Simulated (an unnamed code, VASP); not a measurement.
## Cross-check of PtSe2 between VASP and the unnamed code

Aim: how closely do two programs agree when they are given the same cell, functional and k mesh? The structure shown is the start of the unnamed-code relaxation below; VASP solves that cell, so the two are compared at the walk's first step.

Calculated with the unnamed code; plane waves, with VASP 6.6.1 beside it; r2SCAN with D3(BJ).

### 1. The structure

The structure is trigonal, space group P-3m1 (No. 164). The conventional cell has a = 3.740 Å, b = 3.740 Å, c = 5.080 Å, α = 90.00°, β = 90.00°, γ = 120.00°. Se has 3 Pt at 2.52 Å nearest. Nearest to Pt lie 6 Se at 2.52 Å. Farther neighbours and most contacts between anions are not listed.

### 2. The unnamed code: relaxation, r2SCAN with D3(BJ)

The unnamed code runs on its default PAW (the set named soft_2) files.

The two programs are compared at the cell with which this relaxation starts, whose forces are those of its first step.

File input.yaml:

```yaml
crystal:
  lattice:
    - [3.74, 0.0, 0.0]
    - [-1.87, 3.2389350102, 0.0]
    - [0.0, 0.0, 5.08]
  atoms:
    - { symbol: Se, position: [0.3333333333, 0.6666666667, 0.0] }
    - { symbol: Pt, position: [0.0, 0.0, 0.2559055118] }
    - { symbol: Se, position: [0.6666666667, 0.3333333333, 0.5118110236] }
kpoints:
  mp_grid: { grid: [8, 8, 6] }
scf:
  occupations: { method: fixed }
  max_iter: 120
hamiltonian:
  xc: r2scan
  dispersion: d3bj
output: {}
relax:
  f_tol: 0.01
  max_steps: 40
  cell: { fix: [a, b, angles] }
```

Run with:

```bash
dft run input.yaml --threads 4 --pin off --max-ram 10240MiB --backend cpu --events-out ev --progress --plain --runs-dir out
```

Numbers of over 12 decimals in the logs are rounded to 6 here.

The log of the run:

```text
Warning: the engine holds no damping parameters fitted to this dispersion correction and functional, so the run takes those fitted to r2scan beside the three-body term, which d3bj leaves out (hamiltonian.dispersion, under Limitations)
Engine: dft, x86_64-unknown-linux-gnu
Pseudopotentials: kind: paw
Pseudopotential: Se, paw, valence charge 16, recommended cutoff 500 eV (meta_gga), Se.paw
Pseudopotential: Pt, paw, valence charge 18, recommended cutoff 500 eV (meta_gga), Pt.paw
Functional definition: r2SCAN
  parameter k0 = 0.174
  parameter k1 = 0.065
  parameter a1 = 4.9479
  exchange = r2scan_x(k0 = k0, k1 = k1, a1 = a1)
  correlation = r2scan_c
Crystal: 3 atoms, lattice volume = 61.537 Å³
Basis set: ecut = 500 eV, 1567 PW (Γ), exchange–correlation on 120×120×160 points (64 copies of the dense FFT grid, shifted against one another)
Bands: 30, of which v1, the nominal top of the filled ones, is band 25 counted from 1 (24 counted from 0)
Symmetry: 12 space group operations
Space group: P-3m1 (ITA 164), of the structure as read, at distance tolerance 3.9e-5 Å
k-points: 50 of 384
Non-local potential: Se, projectors of the file, l = 0: 2, l = 1: 2, l = 2: 3, l = 3: 1
Non-local potential: Pt, projectors of the file, l = 0: 3, l = 1: 2, l = 2: 2, l = 3: 1
PAW form: soft (Blöchl's): semilocal exchange-correlation on the pseudo side does not see the compensation charge
PAW frozen core: Se, regenerated for the run's functional (the file was generated under x = pbe(κ = 0.804, μ = 0.219515), c = pbe(β = 0.066725))
PAW frozen core: Pt, regenerated for the run's functional (the file was generated under x = pbe(κ = 0.804, μ = 0.219515), c = pbe(β = 0.066725))
PAW one-centre angular grid: Se, 590 points (default); XC on 160 Gauss nodes
PAW one-centre angular grid: Pt, 590 points (default); XC on 160 Gauss nodes
Initial density: superposition of atomic densities (neutral atoms: chi_scale 0, normalization atom), corrected by the library's trained network
Initial wavefunctions: pseudopotential atomic-orbital guess
Functional: x = r2scan, c = r2scan; τ floored in thin density (d = 2e-4 eV/Å³)
SCF iter   1: F=—  HF=-23494.989783 eV  |F-HF|=—  |Δ(HF+E_count)|=         —  Δρ=6.64e-3  dr2=1.11e-2  dr2_τ=5.46e-2  ethr=1.77e-3  ⟨swp⟩=4.2  Hψ=4975  notcnv=0  defer=148
preconditioner: auto → Resta (q_TF=auto, 2.636 Å⁻¹)  ε∞=5.3  [insulator: Δε(μ)=0.048 eV  Ē_g=10.678 eV  n_scr=22 (ndim 8)  ℏωp=22.2 eV  f_vac=0.034  ε∞_Penn≈5.3]
SCF iter   2: F=—  HF=-23495.023126 eV  |F-HF|=—  |Δ(HF+E_count)|=   3.33e-2  Δρ=4.22e-3  dr2=4.86e-3  dr2_τ=3.25e-4  ethr=2.22e-5  ⟨swp⟩=2.0  Hψ=3062  notcnv=0  defer=150
SCF iter   3: F=—  HF=-23495.024019 eV  |F-HF|=—  |Δ(HF+E_count)|=   8.93e-4  Δρ=1.07e-3  dr2=5.65e-4  dr2_τ=4.49e-5  ethr=9.71e-6  ⟨swp⟩=2.1  Hψ=1736  notcnv=0  defer=150
SCF iter   4: F=—  HF=-23495.024105 eV  |F-HF|=—  |Δ(HF+E_count)|=   8.60e-5  Δρ=2.75e-4  dr2=4.85e-5  dr2_τ=9.77e-6  ethr=1.13e-6  ⟨swp⟩=2.0  Hψ=2100  notcnv=0  defer=150
SCF iter   5: F=—  HF=-23495.024114 eV  |F-HF|=—  |Δ(HF+E_count)|=   8.93e-6  Δρ=1.54e-4  dr2=1.62e-5  dr2_τ=2.03e-6  ethr=9.69e-8  ⟨swp⟩=2.0  Hψ=1994  notcnv=0  defer=53
SCF iter   6: F=—  HF=-23495.024113 eV  |F-HF|=—  |Δ(HF+E_count)|=   9.94e-7  Δρ=2.99e-5  dr2=5.87e-7  dr2_τ=4.74e-8  ethr=3.25e-8  ⟨swp⟩=3.0  Hψ=2521  notcnv=0  defer=54
SCF iter   7: F=-23495.024113 eV  HF=-23495.024113 eV  |F-HF|=4.91e-9  |Δ(HF+E_count)|=   2.78e-7  Δρ=8.44e-6  dr2=3.75e-8  dr2_τ=3.37e-9  ethr=2.00e-10  ⟨swp⟩=4.2  Hψ=5461  notcnv=0
SCF 1 converged in 7 iterations: F = -23495.024113 eV  dr2 = 3.75e-8
  greatest PAW one-centre occupation: 1.000 electrons in one spin orbital (limit 2), on the Pt atom at site 1 (counted from 0), in its partial waves of l = 0
relax step   1: F+E_penalty+E_count = -23495.02411346 eV  Δ(F+E_penalty+E_count) = +0.000e0 eV  max|allowed force component| = 1.847e-1 eV/Å  Δτ_max = 0.0000 Å  P = -0.410 GPa  Ω = 61.537 Å³  fix = [a, b, alpha, beta, gamma]  reactions: a -0.481, b -0.481 GPa  (7 SCF iters, dr2 threshold 1.00e-7 eV, accepted)
[...]
relax step   4: F+E_penalty+E_count = -23495.03006992 eV  Δ(F+E_penalty+E_count) = -1.345e-4 eV  max|allowed force component| = 1.030e-4 eV/Å  Δτ_max = 0.0029 Å  P = -0.279 GPa  Ω = 62.911 Å³  energy of the carried Pulay correction = -1.963e-4 eV  fix = [a, b, alpha, beta, gamma]  reactions: a -0.453, b -0.453 GPa  (5 SCF iters, dr2 threshold 1.28e-7 eV, accepted)
[...]
relax step   5: F+E_penalty+E_count = -23495.03008329 eV  Δ(F+E_penalty+E_count) = -1.337e-5 eV  max|allowed force component| = 4.440e-4 eV/Å  Δτ_max = 0.0027 Å  P = -0.351 GPa  Ω = 63.065 Å³  energy of the carried Pulay correction = -2.180e-4 eV  fix = [a, b, alpha, beta, gamma]  reactions: a -0.527, b -0.527 GPa  (5 SCF iters, dr2 threshold 1.18e-8 eV, accepted)
[...]
relax step   6: F+E_penalty+E_count = -23495.03032231 eV  Δ(F+E_penalty+E_count) = -2.390e-4 eV  max|allowed force component| = 4.703e-4 eV/Å  Δτ_max = 0.0000 Å  P = -0.348 GPa  Ω = 63.065 Å³  fix = [a, b, alpha, beta, gamma]  reactions: a -0.525, b -0.525 GPa  stress off target by 6.36e-3 GPa on what of the cell is left free  SCF on the basis re-selected at this cell (its energy is not comparable with the rows above)  (6 SCF iters)
basis re-selected at this cell: Δ(F+E_penalty+E_count) = -2.390e-4 eV, ΔP = +0.003 GPa vs the last step (what re-selecting the basis moved, of the pressure what is left beyond the Pulay correction that the steps carried, after the strain that the cell walked since its last selection, with what the two solves' SCF thresholds leave and, on support functions, any second-order correction that the steps lacked; it is no m [...]
SCF converged after 6 iterations
Free energy (F): -23495.030322 eV
Harris-Foulkes:  -23495.030322 eV  (|F-HF|=7.28e-12)
Internal energy: -23495.030322 eV  (E = F + TS)
E sigma→0 (E₀):  -23495.030322 eV
Fermi energy:    12.652215 eV
--- Per-component energies (eV) ---
  E_band       = -1035.993196
  E_kinetic    = 874.264025
  E_local      = -6973.730919  (includes V_loc(G=0)·N_el)
  E_nonlocal   = -987.815544
  E_hartree    = 3227.583450
  E_xc         = -446.825593
  E_vxc        = -549.423764  (∫ρ·V_xc dr)
  E_paw        = -13331.074484  (= ΣΔE_a)
  E_vpaw       = 113.528056  (= ΣTr[D̂ρ^β])
  E_aug_tail   = -0.000271  (compensation charges beyond the density's cutoff)
  E_vtau       = 32.018310  (kinetic-family band-sum trace: ∫τ·v_τ [+ j·A + Jᵃ·Aᵃ] dr)
  E_ewald      = -5853.023067
  E_disp       = -0.646886  (pairwise vdW)
  E_core_change = -3.761035  (= ΣΔE_core)
  E_smearing   = -0.000000  (= −TS)
  E_closure    = 0.000000  (closes the sum)
  Σ components = -23495.030322   (vs F -23495.030322, Δ=0.00e0)
--- Forces (eV/Å), atoms counted from 1 ---
  atom   1  Se    -0.00000000    -0.00000000     0.00047027
  atom   2  Pt     0.00000000    -0.00000000     0.00000000
  atom   3  Se     0.00000000     0.00000000    -0.00047027
  max |Σ_I F_I| component: 1.16e-18 eV/Å
--- Stress (GPa, compression-positive) ---
       -0.525291       0.000000       0.000000
        0.000000      -0.525291       0.000000
        0.000000       0.000000       0.006357
  P = ⅓ Tr σ = -0.3481 GPa (-3.481 kbar)
--- Band table (eV; the first three rows and the last of 50) ---
  k-point 0: bands = [... 21 lower, 9.6692, 11.2752, 11.2752, 12.6522, 13.9688, 13.9688, 16.6221, 17.0097, ... 1 higher]
  k-point 1: bands = [... 21 lower, 9.6578, 11.1712, 11.1712, 12.0778, 14.1491, 14.1491, 16.8103, 17.5782, ... 1 higher]
  k-point 2: bands = [... 21 lower, 9.5889, 10.9851, 10.9851, 11.0590, 14.5074, 14.5074, 17.3055, 18.5492, ... 1 higher]
  k-point 49: bands = [... 21 lower, 8.5309, 8.6209, 9.8139, 9.8748, 14.1091, 14.4382, 18.6276, 19.5185, ... 1 higher]
--- Relaxed structure (5 steps of the walk, 5 accepted, 1 SCFs on fresh bases) ---
  F+E_penalty+E_count = -23495.03032231 eV   max|allowed force component| = 4.703e-4 eV/Å   (the final SCF, on the basis selected at the relaxed cell)
  cell:  # Å, volume = 63.0645 Å³
    - [3.740000, 0, 0]
    - [-1.870000, 3.238935, 0]
    - [0, 0, 5.206085]
  atoms:
    - { symbol: Se, position: [0.333333, 0.666667, 0.00813495] }
    - { symbol: Pt, position: [0, 0, 0.2559055118] }
    - { symbol: Se, position: [0.666667, 0.333333, 0.503676] }
```

It took 12 s on 4 threads of AMD EPYC 7R43 (Zen 3), shared host; peak memory 0.66 GiB.

Reading the cycles: dr2 is the Hartree energy of the density residual (eV), the measure of convergence; HF is the Harris–Foulkes estimate of the energy, which meets the free energy F at convergence.

### 3. VASP: single point, r2SCAN with D3(BJ), start cell

The same cell, functional and mesh now go to VASP, with its own data sets.

Lines of VASP's logs that name or quote its potential files are left out.

File INCAR:

```
SYSTEM = PtSe2
PREC = Accurate
ENCUT = 440
EDIFF = 1E-06
NELM = 120
ISMEAR = 0
SIGMA = 0.01
LREAL = .FALSE.
ALGO = Normal
METAGGA = R2SCAN
IVDW = 12
VDW_S6 = 1
VDW_S8 = 0.78981345
VDW_A1 = 0.49484001
VDW_A2 = 5.73083694
LASPH = .TRUE.
NBANDS = 17
LORBIT = 11
LWAVE = .FALSE.
LCHARG = .FALSE.
ISIF = 2
GGA_COMPAT = .FALSE.
LMIXTAU = .TRUE.
KPAR = 2
```

File POSCAR:

```
PtSe2
1.0
    3.7400000000      0.0000000000      0.0000000000
   -1.8700000000      3.2389350000      0.0000000000
    0.0000000000      0.0000000000      5.0800000000
Se Pt
2 1
Direct
    0.3333333333      0.6666666667      1.0000000000
    0.6666666667      0.3333333333      0.5118110236
    0.0000000000      0.0000000000      0.2559055118
```

File KPOINTS:

```
Automatic mesh
0
Gamma
8 8 6
0 0 0
```

PAW data sets: Se and Pt (PBE family, release 64).

Run with:

```bash
mpirun -np 2 vasp_std
```

The log of the run:

```text
[banner, memory and clock lines left out]
running    2 mpi-ranks, on    1 nodes
 distrk:  each k-point on    1 cores,    2 groups
 distr:  one band on    1 cores,    1 groups

 POSCAR found type information on POSCAR SePt
 POSCAR found :  2 types and       3 ions
|                                                                             |
|               ----> ADVICE to this user running VASP <----                  |
|                                                                             |
|     You enforced a specific xc type in the INCAR file but a different       |
|     [... a line on the potential file left out ...]
|     I HOPE YOU KNOW WHAT YOU ARE DOING!                                     |
|                                                                             |

 LDA part: xc-table for (None), standard interpolation
 POSCAR, INCAR and KPOINTS ok, starting setup
 FFT: planning ... GRIDC
 FFT: planning ... GRID_SOFT
 FFT: planning ... GRID
 WAVECAR not read
 entering main loop
       N       E                     dE             d eps       ncg     rms          rms(c)
DAV:   1     0.289279968517E+02    0.28928E+02   -0.94784E+03  1700   0.103E+03
DAV:   2    -0.833208621663E+02   -0.11225E+03   -0.10948E+03  2165   0.207E+02
DAV:   3    -0.875296141626E+02   -0.42088E+01   -0.41839E+01  2026   0.415E+01
DAV:   4    -0.875583836117E+02   -0.28769E-01   -0.28760E-01  2156   0.373E+00
DAV:   5    -0.875586895684E+02   -0.30596E-03   -0.30595E-03  2120   0.370E-01    0.128E+01
DAV:   6    -0.823560089826E+02    0.52027E+01   -0.78309E+00  1787   0.266E+01    0.941E+00
DAV:   7    -0.813082885117E+02    0.10477E+01   -0.14587E+00  1717   0.120E+01    0.433E+00
DAV:   8    -0.813712107359E+02   -0.62922E-01   -0.26013E-01  1818   0.345E+00    0.113E+00
DAV:   9    -0.814409734375E+02   -0.69763E-01   -0.77550E-02  1752   0.239E+00    0.227E-01
DAV:  10    -0.814429489231E+02   -0.19755E-02   -0.10339E-02  1927   0.767E-01    0.135E-01
DAV:  11    -0.814447231030E+02   -0.17742E-02   -0.21069E-03  1919   0.346E-01    0.833E-02
DAV:  12    -0.814446361878E+02    0.86915E-04   -0.64499E-04  1762   0.233E-01    0.257E-02
DAV:  13    -0.814449927095E+02   -0.35652E-03   -0.22808E-04  1744   0.145E-01    0.931E-03
DAV:  14    -0.814450259675E+02   -0.33258E-04   -0.49036E-05  1796   0.518E-02    0.596E-03
DAV:  15    -0.814450427824E+02   -0.16815E-04   -0.64849E-06  1850   0.270E-02    0.250E-03
DAV:  16    -0.814450427567E+02    0.25727E-07   -0.37327E-07  1129   0.579E-03
   1 F= -.82108618E+02 E0= -.82108590E+02  d E =-.552332E-04
```

OUTCAR, selected parts (step 3):

```text
ion  position               nearest neighbor table
   1  0.333  0.667  0.000-   3 2.52   3 2.52   3 2.52
   2  0.667  0.333  0.512-   3 2.52   3 2.52   3 2.52
   3  0.000  0.000  0.256-   1 2.52   2 2.52   2 2.52   1 2.52   2 2.52   1 2.52

  LATTYP: Found a hexagonal cell.
 ALAT       =     3.7400000000
 C/A-ratio  =     1.3582887701

 Subroutine GETGRP returns: Found 12 space group operations
 (whereof  6 operations were pure point group operations)

The static configuration has the point symmetry C_3v.
 The point group associated with its full space group is D_3d.

 Found     50 irreducible k-points:

   k-points           NKPTS =     50   k-points in BZ     NKDIM =     50   number of bands    NBANDS=     17

   dimension x,y,z NGX =    28 NGY =   28 NGZ =   36
   dimension x,y,z NGXF=    56 NGYF=   56 NGZF=   72

   ENCUT  =  440.0 eV  32.34 Ry    5.69 a.u.   6.40  6.40  8.69*2*pi/ulx,y,z

   NELECT =      22.0000    total number of electrons

 k-points in reciprocal lattice and weights: Automatic mesh
   0.00000000  0.00000000  0.00000000       0.003
   0.12500000  0.00000000  0.00000000       0.016
   0.25000000  0.00000000  0.00000000       0.016
   0.37500000  0.00000000  0.00000000       0.016
   0.50000000  0.00000000  0.00000000       0.008
   0.12500000  0.12500000  0.00000000       0.016
   0.25000000  0.12500000  0.00000000       0.031
   0.37500000  0.12500000  0.00000000       0.031
   0.25000000  0.25000000  0.00000000       0.016
[...]
0.25000000  0.25000000  0.50000000       0.016
   0.37500000  0.25000000  0.50000000       0.016

 average (electrostatic) potential at core
       1 -57.3997       2 -57.3997       3 -74.3704

 E-fermi :   6.2832

 k-point     1 :       0.0000    0.0000    0.0000
  band No.  band energies     occupation
    ...
      6       2.0359      2.00000
      7       2.0359      2.00000
      8       3.3872      2.00000
      9       5.0325      2.00000
     10       5.0325      2.00000
     11       6.5888      0.00000
     12       7.5297      0.00000
     13       7.5297      0.00000
     14      10.2065      0.00000
     15      10.7645      0.00000
    ...

 k-point     2 :       0.1250    0.0000    0.0000
  band No.  band energies     occupation
    ...
      7       1.9201      2.00000
      8       3.0719      2.00000
      9       4.4684      2.00000
     10       4.8435      2.00000
     11       5.9336      2.00000
     12       7.5829      0.00000
     13       7.6160      0.00000
     14      11.1912      0.00000
     15      11.6334      0.00000
     16      13.4787      0.00000
    ...

 k-point     3 :       0.2500    0.0000    0.0000
  band No.  band energies     occupation
    ...
      7       1.7608      2.00000
      8       2.5518      2.00000
      9       3.8830      2.00000
     10       4.2372      2.00000
     11       4.7539      2.00000
     12       7.5877      0.00000
     13       7.9499      0.00000
     14      11.3699      0.00000
     15      12.9127      0.00000
     16      14.3484      0.00000
    ...

 Edisp (eV)   -0.66358

  Total      -0.14432    -0.14432    -0.12563     0.00000     0.00000     0.00000
  in kB      -3.75762    -3.75762    -3.27077     0.00000     0.00000     0.00000
  external pressure =       -3.60 kB  Pullay stress =        0.00 kB

  energy-cutoff  :      440.00
  volume of cell :       61.54
      direct lattice vectors                 reciprocal lattice vectors
     3.740000000  0.000000000  0.000000000     0.267379679  0.154371730  0.000000000
    -1.870000000  3.238935000  0.000000000     0.000000000  0.308743460  0.000000000
     0.000000000  0.000000000  5.080000000     0.000000000  0.000000000  0.196850394

 POSITION                                       TOTAL-FORCE (eV/Angst)
 -----------------------------------------------------------------------------------
     -0.00000      2.15929      0.00000         0.000000     -0.000000      0.160275
      1.87000      1.07964      2.60000         0.000000      0.000000     -0.160275
      0.00000      0.00000      1.30000        -0.000000      0.000000     -0.000000
 -----------------------------------------------------------------------------------
    total drift:                               -0.000000      0.000000      0.000013

  FREE ENERGIE OF THE ION-ELECTRON SYSTEM (eV)
  ---------------------------------------------------
  free  energy   TOTEN  =       -82.1086180318 eV

  energy  without entropy=      -82.1085627987  energy(sigma->0) =      -82.10859042

 total charge
# of ion       s       p       d       tot
------------------------------------------
    1        1.485   2.275   0.065   3.825
    2        1.485   2.275   0.065   3.825
    3        0.668   0.685   7.988   9.341
--------------------------------------------------
tot          3.637   5.235   8.118  16.991

[... 3 further parts left out ...]
```

The k-mesh is coarse for a metal.

The run ends at a pressure of -0.36 GPa, with forces up to 0.16 eV/Å.

### 4. Side by side

Known differences besides the potentials themselves: VASP keeps PBE cores, the unnamed code makes them for the functional; fixed occupations in the unnamed code, narrow Gaussian smearing in VASP; the data sets hold 50 valence electrons in the unnamed code (on its default PAW (the set named soft_2) files) and 22 in VASP; the cutoff is 500 eV in the unnamed code and 440 eV in VASP. Total energies have different zeros and are not compared.

Forces (eV/Å; atoms numbered as in POSCAR):

| atom | unnamed code x, y, z | VASP x, y, z |
| --- | --- | --- |
| Se1 | 0.000, 0.000, 0.185 | 0.000, 0.000, 0.160 |
| Se2 | 0.000, 0.000, -0.185 | 0.000, 0.000, -0.160 |
| Pt3 | 0.000, 0.000, 0.000 | 0.000, 0.000, 0.000 |

The forces differ by 12 meV/Å r.m.s., which is 15.3 % of the r.m.s. force of 0.076 eV/Å (both taken over all components).

### 5. Results

| Quantity | Value |
| --- | --- |
| r.m.s. force difference (single point, r2SCAN with D3(BJ), start cell) | 12 meV/Å |

The r.m.s. force difference is 12 meV/Å (single point, r2SCAN with D3(BJ), start cell), at about the 12 meV/Å picked in this series as the mark of a large difference. The data sets hold unlike numbers of valence electrons (50 in the unnamed code and 22 in VASP), so part of the differences may come from the potentials. Such differences can come from data sets, numerical settings and the points named under the comparisons, not from the functional's error against experiment.

[Lines on the potential files, build, host, timing and source positions are cut from VASP's logs without a mark.]

[Logs are printed without paths, hosts, clocks, repeated set-up lines and the standing remarks that a program may print on its own settings, such as how far it seeks lower states.]

[Hosts, paths, dates, database ids (printed as entryN), source tags and the programs' standing remarks are cut or masked in the printed files.]

[VASP runs that did not converge can be left out without a line of their own.]
